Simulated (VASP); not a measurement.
Computed with vdW-DF-cx, VASP's PBE PAW potentials (set 64) (plane waves; VASP).

VASP input:

**POSCAR**
```
YN
1
    0.0000000000     2.4330324423     2.4330324423
    2.4330324423     0.0000000000     2.4330324423
    2.4330324423     2.4330324423    -0.0000000000
Y N
1 1
Direct
  0.0000000000   0.0000000000   0.0000000000
  0.5000000000   0.5000000000   0.5000000000
```

KPOINTS:
```
k-points along high-symmetry lines
15
Line-mode
Reciprocal
  0.000000   0.000000   0.000000 ! GAMMA
  0.500000   0.000000   0.500000 ! X

  0.500000   0.000000   0.500000 ! X
  0.625000   0.250000   0.625000 ! U

  0.375000   0.375000   0.750000 ! K
  0.000000   0.000000   0.000000 ! GAMMA

  0.000000   0.000000   0.000000 ! GAMMA
  0.500000   0.500000   0.500000 ! L

  0.500000   0.500000   0.500000 ! L
  0.500000   0.250000   0.750000 ! W

  0.500000   0.250000   0.750000 ! W
  0.500000   0.000000   0.500000 ! X
```

**INCAR**
```
SYSTEM = YN
PREC = Accurate
ENCUT = 520
EDIFF = 1E-7
NELM = 100
ALGO = Normal
LREAL = .FALSE.
LASPH = .TRUE.
ISMEAR = 0
SIGMA = 0.05
GGA = CX
LUSE_VDW = .TRUE.
AGGAC = 0.0
LMAXMIX = 4
LWAVE = .FALSE.
LCHARG = .FALSE.
LORBIT = 11
ICHARG = 11
```

POTCAR, in this order: Y_sv N (PBE.64 set). Program: vasp_std. Read from the step before: CHGCAR.

Output of the run:

**OSZICAR**
```
       N       E                     dE             d eps       ncg     rms          rms(c)
DAV:   1     0.574676078981E+02    0.57468E+02   -0.88830E+03  2160   0.135E+03
DAV:   2    -0.925685615829E+01   -0.66724E+02   -0.61705E+02  2680   0.253E+02
DAV:   3    -0.124857796418E+02   -0.32289E+01   -0.31078E+01  2948   0.455E+01
DAV:   4    -0.126030831551E+02   -0.11730E+00   -0.11542E+00  2864   0.797E+00
DAV:   5    -0.126061747813E+02   -0.30916E-02   -0.30912E-02  2864   0.105E+00
DAV:   6    -0.126062254834E+02   -0.50702E-04   -0.50701E-04  2944   0.116E-01
DAV:   7    -0.126062266326E+02   -0.11492E-05   -0.11493E-05  2820   0.132E-02
DAV:   8    -0.126062266641E+02   -0.31482E-07   -0.31157E-07  1904   0.167E-03
   1 F= -.12606227E+02 E0= -.12605913E+02  d E =-.627851E-03
```

### OUTCAR
```
 val. band max:        4.1369200645   @ k =   0.0000   0.0000   0.0000

 cond. band min:       4.2670418297   @ k =   0.5000   0.0000   0.5000



 k-point     1 :       0.0000    0.0000    0.0000
  band No.  band energies     occupation
      1     -36.5598      2.00000
      2     -16.2146      2.00000
      3     -16.2146      2.00000
      4     -16.2146      2.00000
      5      -8.7620      2.00000
      6       4.1369      1.96197
      7       4.1369      1.96197
      8       4.1369      1.96197
      9       7.2754      0.00000
     10       7.2754      0.00000
     11       7.2754      0.00000
     12       8.4451      0.00000

 k-point     2 :       0.0357    0.0000    0.0357
  band No.  band energies     occupation
      1     -36.5577      2.00000
      2     -16.2324      2.00000
      3     -16.2190      2.00000
      4     -16.2190      2.00000
      5      -8.7300      2.00000
      6       3.9519      2.00000
      7       4.1058      1.99688
      8       4.1058      1.99688
      9       7.2109      0.00000
     10       7.3620      0.00000
     11       7.3620      0.00000
     12       8.5364      0.00000

 k-point     3 :       0.0714    0.0000    0.0714
  band No.  band energies     occupation
      1     -36.5515      2.00000
      2     -16.2832      2.00000
      3     -16.2320      2.00000
      4     -16.2320      2.00000
      5      -8.6391      2.00000
      6       3.4969      2.00000
      7       4.0245      2.00000
      8       4.0245      2.00000
      9       7.0297      0.00000
     10       7.6077      0.00000
     11       7.6077      0.00000
     12       8.7027      0.00000

 k-point     4 :       0.1071    0.0000    0.1071
  band No.  band energies     occupation
      1     -36.5414      2.00000
      2     -16.3611      2.00000
      3     -16.2528      2.00000
      4     -16.2528      2.00000
      5      -8.5038      2.00000
      6       2.9419      2.00000
      7       3.9193      2.00000
...
```

The density is held fixed in this step, so its total energy and stress have no physical meaning.

The compound is YN in the rock salt structure. It was relaxed first.
